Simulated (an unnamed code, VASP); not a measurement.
# Al2O3 (liquid Al2O3 at 2400 K) in two plane-wave programs, part 2 of 2

Wanted: the spread between two codes on one cell, functional and k mesh. The cell is taken from a series of runs on this material, whose earlier steps may have relaxed, scaled, displaced or heated it; both programs get it as it stands.

VASP 6.6.1 and the unnamed code.

So far. Step 2 (VASP: single point, PBE, pair 1): The run ends at a pressure of 5.84 GPa, with forces up to 13 eV/Å.

**5. VASP: single point, PBE, pair 2**

Level of this step: PBE; plane waves and PAW (Al, O) (VASP).

A single point takes one fixed geometry, so differences don't come from the geometry; what else differs is listed under the comparison.

INCAR reads:

```
SYSTEM = Al2O3
PREC = Accurate
ENCUT = 600
EDIFF = 1E-06
NELM = 120
ISMEAR = -1
SIGMA = 0.207
LREAL = Auto
ALGO = Normal
GGA = PE
NBANDS = 328
LORBIT = 11
LWAVE = .FALSE.
LCHARG = .FALSE.
ISIF = 2
LASPH = .TRUE.
GGA_COMPAT = .FALSE.
EFERMI = MIDGAP
NCORE = 2
```

POSCAR reads:

```
Al2O3
1.0
   10.6756000000      0.0000000000      0.0000000000
    0.0000000000     10.6756000000      0.0000000000
    0.0000000000      0.0000000000     10.6756000000
Al O
42 63
Direct
    0.6717400000      0.8907800000      0.5979800000
    0.7658800000      0.2293200000      0.1850100000
    0.2263100000      0.5968200000      0.1843600000
    0.1560800000      0.3417500000      0.3296200000
    0.3132100000      0.8472500000      0.2408400000
    0.7077800000      0.8918000000      0.1392700000
    0.0106100000      0.6213500000      0.7430500000
    0.8981600000      0.5285100000      0.1832500000
    0.8342200000      0.0062700000      0.3942000000
    0.0567000000      0.1056300000      0.2872700000
    0.1320200000      0.4824800000      0.9889200000
    0.2508500000      0.2316200000      0.0853600000
    0.4797000000      0.3589900000      0.7599800000
    0.0757500000      0.8684000000      0.7811100000
    0.5104000000      0.3438400000      0.0708700000
    0.4862000000      0.0867800000      0.1862400000
    0.3705400000      0.4668000000      0.4032000000
    0.0106800000      0.5221800000      0.4698500000
    0.4418600000      0.6377400000      0.6303300000
    0.6963300000      0.4632300000      0.3868700000
    0.5442500000      0.2344400000      0.3999200000
    0.1935400000      0.9738500000      0.9959900000
    0.5310200000      0.6433200000      0.2144000000
    0.7442400000      0.6129800000      0.6038600000
    0.0326600000      0.8224600000      0.2597400000
    0.2385100000      0.2430300000      0.8369300000
    0.2789400000      0.1917800000      0.5754100000
    0.6066000000      0.6767100000      0.8423100000
    0.4312700000      0.5371000000      0.9594600000
    0.3495100000      0.8945100000      0.7403200000
[... 69 atom lines left out ...]
    0.8760000000      0.2560000000      0.6472200000
    0.5976000000      0.7016100000      0.6736900000
    0.0580300000      0.5181300000      0.1321400000
    0.6686100000      0.4710700000      0.5619700000
    0.5280900000      0.9264500000      0.5499900000
    0.9890900000      0.9335500000      0.3934000000
```

KPOINTS reads:

```
Automatic mesh
0
Gamma
1 1 1
0 0 0
```

PAW data sets: Al and O (PBE family, release 64).

Launch:

```
> mpirun -np 8 vasp_gam
```

Numbers of over 12 decimals in the logs are rounded to 6 here.

Output:

```text
[... set-up lines as in an earlier step ...]
 entering main loop
       N       E                     dE             d eps       ncg     rms          rms(c)
DAV:   1     0.460517208781E+04    0.46052E+04   -0.31646E+05   656   0.169E+03
DAV:   2    -0.433029038928E+03   -0.50382E+04   -0.48304E+04   816   0.373E+02
DAV:   3    -0.866063077353E+03   -0.43303E+03   -0.42949E+03   776   0.114E+02
DAV:   4    -0.874538230214E+03   -0.84752E+01   -0.84418E+01   776   0.175E+01
[...]
DAV:  16    -0.761077397014E+03    0.42314E-05   -0.32880E-05   768   0.225E-02    0.111E-02
DAV:  17    -0.761077396491E+03    0.52272E-06   -0.32082E-05   776   0.142E-02    0.588E-03
DAV:  18    -0.761077396641E+03   -0.15008E-06   -0.49631E-06   672   0.482E-03
   1 F= -.76107740E+03 E0= -.76107244E+03  d E =-.991034E-02
```

From OUTCAR (step 5):

```text
  Total      -14.0488362    -13.4111584    -21.0397936    -10.1266769     12.5843807      8.8009380
  in kB      -18.5000990    -17.6603780    -27.7060860    -13.3352344     16.5716423     11.5894457
  external PRESSURE =     -21.2888543 kB  Pullay stress =       0.0000000 kB

 POSITION                                       TOTAL-FORCE (eV/Angst)
 -----------------------------------------------------------------------------------
      7.17123      9.50961      6.38380         0.121363     -0.528258     -0.062419
      8.17623      2.44813      1.97509         0.442577      0.186802      0.389875
      2.41600      6.37141      1.96815         0.474644      0.182226      0.923356
      1.66625      3.64839      3.51889         0.902387      1.040266      1.235776
      3.34370      9.04490      2.57111        -0.764120     -1.071311     -0.838179
      7.55598      9.52050      1.48679        -2.570245      0.374718      0.829950
      0.11327      6.63328      7.93250        -0.246601      0.994929     -0.471380
      9.58840      5.64216      1.95630         0.849330      1.095932     -0.134195
      8.90580      0.06694      4.20832         0.218501      0.881018      0.018675
      0.60531      1.12766      3.06678        -0.607155     -0.108529     -0.718445
      1.40939      5.15076     10.55731        -1.060066     -0.077585     -0.810796
[...]
2.92810      3.65458      5.04326        -1.067044     -0.401107     -0.135154
      9.10447      1.75016      0.50506        -0.491708      0.141158      0.383415
[...]
-----------------------------------------------------------------------------------
    total drift:                                0.028994     -0.026457     -0.013857

  FREE ENERGIE OF THE ION-ELECTRON SYSTEM (eV)
  ---------------------------------------------------
  free  energy   TOTEN  =      -761.0773966410 eV

  energy  without entropy=     -761.0674863028  energy(sigma->0) =     -761.07244147

[... 1 part as in an earlier step ...]

[... 2 further parts left out ...]
[key lines of the parts left out:]
E-fermi :   5.1928
```

The run ends at a pressure of -2.13 GPa, with forces up to 2.9 eV/Å.

**6. The unnamed code: single point, PBE, pair 2**

The same cell, functional, mesh and smearing now go to the unnamed code, which takes its cutoff from its data sets.

The cell is taken from a series of runs on this material, whose earlier steps may have relaxed, scaled, displaced or heated it; both programs get it as it stands.

input.yaml reads:

```yaml
crystal:
  lattice:
    - [10.6756, 0.0, 0.0]
    - [0.0, 10.6756, 0.0]
    - [0.0, 0.0, 10.6756]
  atoms:
    - { symbol: Al, position: [0.67174, 0.89078, 0.59798] }
    - { symbol: Al, position: [0.76588, 0.22932, 0.18501] }
    - { symbol: Al, position: [0.22631, 0.59682, 0.18436] }
    - { symbol: Al, position: [0.15608, 0.34175, 0.32962] }
    - { symbol: Al, position: [0.31321, 0.84725, 0.24084] }
    - { symbol: Al, position: [0.70778, 0.8918, 0.13927] }
    - { symbol: Al, position: [0.01061, 0.62135, 0.74305] }
    - { symbol: Al, position: [0.89816, 0.52851, 0.18325] }
    - { symbol: Al, position: [0.83422, 0.00627, 0.3942] }
    - { symbol: Al, position: [0.0567, 0.10563, 0.28727] }
    - { symbol: Al, position: [0.13202, 0.48248, 0.98892] }
    - { symbol: Al, position: [0.25085, 0.23162, 0.08536] }
    - { symbol: Al, position: [0.4797, 0.35899, 0.75998] }
    - { symbol: Al, position: [0.07575, 0.8684, 0.78111] }
    - { symbol: Al, position: [0.5104, 0.34384, 0.07087] }
    - { symbol: Al, position: [0.4862, 0.08678, 0.18624] }
    - { symbol: Al, position: [0.37054, 0.4668, 0.4032] }
    - { symbol: Al, position: [0.01068, 0.52218, 0.46985] }
    - { symbol: Al, position: [0.44186, 0.63774, 0.63033] }
    - { symbol: Al, position: [0.69633, 0.46323, 0.38687] }
    - { symbol: Al, position: [0.54425, 0.23444, 0.39992] }
    - { symbol: Al, position: [0.19354, 0.97385, 0.99599] }
    - { symbol: Al, position: [0.53102, 0.64332, 0.2144] }
    - { symbol: Al, position: [0.74424, 0.61298, 0.60386] }
    - { symbol: Al, position: [0.03266, 0.82246, 0.25974] }
    - { symbol: Al, position: [0.23851, 0.24303, 0.83693] }
    - { symbol: Al, position: [0.27894, 0.19178, 0.57541] }
    - { symbol: Al, position: [0.6066, 0.67671, 0.84231] }
    - { symbol: Al, position: [0.43127, 0.5371, 0.95946] }
    - { symbol: Al, position: [0.34951, 0.89451, 0.74032] }
[... 69 atom lines left out ...]
    - { symbol: O, position: [0.876, 0.256, 0.64722] }
    - { symbol: O, position: [0.5976, 0.70161, 0.67369] }
    - { symbol: O, position: [0.05803, 0.51813, 0.13214] }
    - { symbol: O, position: [0.66861, 0.47107, 0.56197] }
    - { symbol: O, position: [0.52809, 0.92645, 0.54999] }
    - { symbol: O, position: [0.98909, 0.93355, 0.3934] }
kpoints:
  mp_grid: { grid: [1, 1, 1] }
hamiltonian:
  xc: pbe
scf:
  occupations: { method: fermi_dirac, width: 0.207 }
output:
  forces: true
  stress: true
  populations: true
  dos:
    method: { smearing: { sigma: 0.1 } }
    de: 0.1
    projected: { site_lists: { Al: [Al], O: [O] } }
  eigenvalues: true
  write_density: true
  write_potential: true
  volumetric_format: npy
```

Launch:

```
> dft run input.yaml --threads 4 --pin off --max-ram 8192MiB --backend cpu --events-out ev --progress --plain --runs-dir out
```

Output:

```text
[...]
Crystal: 105 atoms, lattice volume = 1216.681 Å³
Basis set: ecut = 420 eV, 23847 PW (Γ), exchange–correlation on 144×144×144 points (8 copies of the dense FFT grid, shifted against one another)
Bands: 372, of which v1, the nominal top of the filled ones, is band 252 counted from 1 (251 counted from 0)
Symmetry: 1 space group operations
[...]
k-points: 1
[...]
--- Löwdin populations: 105 sites ---
  site symbol       q [e]
     0     Al      1.5623
     1     Al      1.6635
     2     Al      1.6431
     3     Al      1.6758
     4     Al      1.6815
     5     Al      1.6461
     6     Al      1.6666
     7     Al      1.6440
[...]
101      O      6.8311
   102      O      6.8267
   103      O      6.8666
   104      O      6.8007
  spilling = 0.008480 (of n_electrons = 504.000000)
[key lines of the parts left out:]
SCF converged after 9 iterations
Free energy (F): -58456.406016 eV
Fermi energy:    6.374515 eV
P = ⅓ Tr σ = -1.8371 GPa (-18.371 kbar)
```

Run time: 21 s. Hardware: 4 threads of Arm Neoverse V2, shared host; peak memory 1.5 GiB.

**7. Comparison**

What differs besides the data sets and the points named for the pairs above, as far as they apply: the cutoff is 420 eV in the unnamed code and 600 eV in VASP (PREC = Accurate, projectors in real space). Total energies have different zeros and are not compared.

Both answers:

```
              quantity  unnamed  VASP  difference
        pressure (GPa)   -1.84  -2.13       +0.29
gap on the k mesh (eV)   2.903  2.886      +0.017
```

Forces on 10 of the 105 atoms, those with the largest forces and the largest differences (eV/Å; atoms numbered as in POSCAR):

```
atom         unnamed x, y, z            VASP x, y, z
 Al6    -2.581, 0.362, 0.820    -2.570, 0.375, 0.830
Al16    1.447, -1.943, 0.156    1.442, -1.938, 0.174
Al26   -0.818, -0.816, 1.036   -0.808, -0.834, 1.073
Al37   -0.070, 0.913, -0.352   -0.039, 0.921, -0.325
 O47    1.649, 0.668, -1.360    1.671, 0.690, -1.376
 O58  -0.480, -1.287, -2.264  -0.476, -1.287, -2.262
 O62   0.860, -1.449, -2.293   0.859, -1.459, -2.309
 O65    -0.875, 0.057, 2.419    -0.884, 0.049, 2.459
 O98     0.308, 2.035, 1.746     0.304, 2.043, 1.748
O104   -1.278, 0.023, -0.542   -1.319, 0.028, -0.555
```

The forces differ by 12 meV/Å r.m.s., which is 1.6 % of the r.m.s. force of 0.780 eV/Å (both taken over all components). A gap on the mesh is an upper bound, since the band edges may lie between its points.

**8. Outcome**

```json
{
  "r.m.s. force difference (single point, PBE, pair 1)": "1.5 % of the r.m.s. force",
  "r.m.s. force difference (single point, PBE, pair 2)": "1.6 % of the r.m.s. force"
}
```

In words: The r.m.s. force difference is 1.6 % of the r.m.s. force (single point, PBE, pair 2), within the 3 % picked in this series as the mark of a large difference. Such differences can come from data sets, numerical settings and the points named under the comparisons, not from the functional's error against experiment.

[Lines on the potential files, build, host, timing and source positions are cut from VASP's logs without a mark.]

[Logs are printed without paths, hosts, clocks, repeated set-up lines and the standing remarks that a program may print on its own settings, such as how far it seeks lower states.]

[Hosts, paths, dates, database ids (printed as entryN), source tags and the programs' standing remarks are cut or masked in the printed files.]

[VASP runs that did not converge can be left out without a line of their own.]
